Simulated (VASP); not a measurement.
These are LDA (Ceperley-Alder, Perdew-Zunger) + U (Dudarev), VASP's LDA PAW potentials (set 64) (plane waves; VASP) values and carry that method's errors.

VASP ran on this input.

### KPOINTS
```
kpoints
0
Gamma
 12 12 12
0 0 0
```

INCAR:
```
# general
SYSTEM    =  FeBiO3
PREC      =  Accurate
ENCUT     =  400
LREAL     =  F
LASPH     =  T

# electronic loop
EDIFF     =  1E-6   # SCF stop (eV)
NELM      =  100   # most electronic steps
ALGO      =  Normal   # blocked Davidson
LMAXMIX   =  4

# smearing
ISMEAR    =  -1
SIGMA     =  0.02

# spin
ISPIN     =  2   # spin-polarised

# DFT+U
LDAU      =  T
LDAUTYPE  =  2   # Dudarev
LDAUL     =  2 -1 -1
LDAUU     =  5.3 0 0
LDAUJ     =  0 0 0

# ions
ISIF      =  2   # forces and stress, cell fixed

# output
LWAVE     =  F
LCHARG    =  F
LORBIT    =  11   # lm-projected
```

POSCAR:
```
FeBiO3
1.0
  2.7487960000   1.5870180000   4.5606410000
 -2.7487960000   1.5870180000   4.5606410000
  0.0000000000  -3.1740370000   4.5606410000
Fe Bi O
2 2 6
Cartesian
  0.0000000000  -0.0000002233   3.0557206828
 -0.0000000000  -0.0000007233   9.8966821828
 -0.0000000000  -0.0000004989   6.8263628882
  0.0000000000  -0.0000009989  13.6673243882
 -2.3328481893   0.0850954715   6.1781179371
  1.0927288739  -2.0628544918   6.1781179371
  1.2401193154   1.9777576656   6.1781179371
  1.5086766846   0.3907391656   8.4584384371
 -0.4159478107  -1.5019230285   8.4584384371
 -1.0927288739   1.1111820082   8.4584384371
```

POTCAR, in this order: Fe Bi_d O (LDA.64 set). Program: vasp_std. The INCAR's line for the spin-polarised start is left out here.

What VASP printed:

OSZICAR:
```
       N       E                     dE             d eps       ncg     rms          rms(c)
DAV:   1     0.103249838175E+04    0.10325E+04   -0.33065E+04 40097   0.164E+03
DAV:   2     0.106593153663E+03   -0.92591E+03   -0.86487E+03 41993   0.494E+02
DAV:   3    -0.729761111465E+02   -0.17957E+03   -0.17024E+03 46539   0.230E+02
DAV:   4    -0.853034281459E+02   -0.12327E+02   -0.12168E+02 47768   0.642E+01
DAV:   5    -0.857465572912E+02   -0.44313E+00   -0.44255E+00 55279   0.124E+01    0.421E+01
DAV:   6    -0.682271493121E+02    0.17519E+02   -0.89725E+01 66252   0.126E+02    0.605E+01
DAV:   7    -0.696947913374E+02   -0.14676E+01   -0.18107E+01 51054   0.378E+01    0.298E+01
DAV:   8    -0.693973496984E+02    0.29744E+00   -0.27290E+00 58952   0.958E+00    0.211E+01
DAV:   9    -0.692605003289E+02    0.13685E+00   -0.73345E-01 52755   0.142E+01    0.875E+00
DAV:  10    -0.692935983778E+02   -0.33098E-01   -0.14684E-01 46535   0.585E+00    0.209E+00
DAV:  11    -0.692741902260E+02    0.19408E-01   -0.49154E-02 53921   0.321E+00    0.120E+00
DAV:  12    -0.692712071957E+02    0.29830E-02   -0.34754E-02 60747   0.217E+00    0.440E-01
DAV:  13    -0.692720970468E+02   -0.88985E-03   -0.82690E-03 53099   0.611E-01    0.122E-01
DAV:  14    -0.692721534738E+02   -0.56427E-04   -0.78237E-04 55039   0.248E-01    0.542E-02
DAV:  15    -0.692721938654E+02   -0.40392E-04   -0.95111E-05 62202   0.760E-02    0.417E-02
DAV:  16    -0.692721907448E+02    0.31207E-05   -0.24198E-05 59462   0.443E-02    0.109E-02
DAV:  17    -0.692721908385E+02   -0.93712E-07   -0.83698E-06 42859   0.302E-02
   1 F= -.69272191E+02 E0= -.69272191E+02  d E =-.338833E-12  mag=    10.0000
```

### OUTCAR
```
------------------------ aborting loop because EDIFF is reached ----------------------------------------
  FORCE on cell =-STRESS in cart. coord.  units (eV):
  Direction    XX          YY          ZZ          XY          YZ          ZX
  --------------------------------------------------------------------------------------
  Total       -2.2768795     -2.2768801     -2.4806739      0.0000000      0.0000002      0.0000000
  in kB      -30.5596964    -30.5597050    -33.2949724      0.0000000      0.0000024      0.0000000
  external PRESSURE =     -31.4714580 kB  Pullay stress =       0.0000000 kB
  volume of cell :      119.37
      direct lattice vectors                 reciprocal lattice vectors
     2.748796000  1.587018000  4.560641000     0.181897820  0.105018741  0.073089149
    -2.748796000  1.587018000  4.560641000    -0.181897820  0.105018741  0.073089149
     0.000000000 -3.174037000  4.560641000     0.000000000 -0.210037481  0.073089126
  FREE ENERGIE OF THE ION-ELECTRON SYSTEM (eV)
  ---------------------------------------------------
  free  energy   TOTEN  =       -69.2721908385 eV

  energy  without entropy=      -69.2721908385  energy(sigma->0) =      -69.27219084

 total charge

# of ion       s       p       d       tot
------------------------------------------
    1        0.405   0.593   5.900   6.898
    2        0.405   0.593   5.900   6.898
    3        1.651   0.904  10.045  12.601
    4        1.651   0.904  10.045  12.601
    5        1.583   3.455   0.000   5.038
    6        1.583   3.455   0.000   5.038
    7        1.583   3.455   0.000   5.038
    8        1.583   3.455   0.000   5.038
    9        1.583   3.455   0.000   5.038
   10        1.583   3.455   0.000   5.038
--------------------------------------------------
tot         13.611  23.722  31.890  69.223

 magnetization (x)

# of ion       s       p       d       tot
------------------------------------------
    1        0.020   0.045   4.288   4.353
    2        0.020   0.045   4.288   4.353
    3        0.006   0.014   0.002   0.022
    4        0.006   0.014   0.002   0.022
    5        0.010   0.175   0.000   0.186
    6        0.010   0.175   0.000   0.186
    7        0.010   0.175   0.000   0.186
    8        0.010   0.175   0.000   0.186
    9        0.010   0.175   0.000   0.186
   10        0.010   0.175   0.000   0.186
--------------------------------------------------
tot          0.114   1.172   8.578   9.864
```
(Selected blocks of OUTCAR.)

At this cut-off the stress carries a Pulay error, which pulls relaxed volumes low.  The run has a spin-polarised start. It ended ferromagnetic, whereas real BiFeO3 is essentially a G-type antiferromagnet. Other spin orders were not tried in this run.

The structure comes from a computed database's FeBiO3 entry, with its cell scaled, so the stress isn't that of the entry's own cell; how it stands against other phases isn't given here. The cell was not relaxed at this level. The run is one of a series of settings (KPOINTS 12×12×12 Γ-centred mesh against the base run), some of them coarse on purpose.
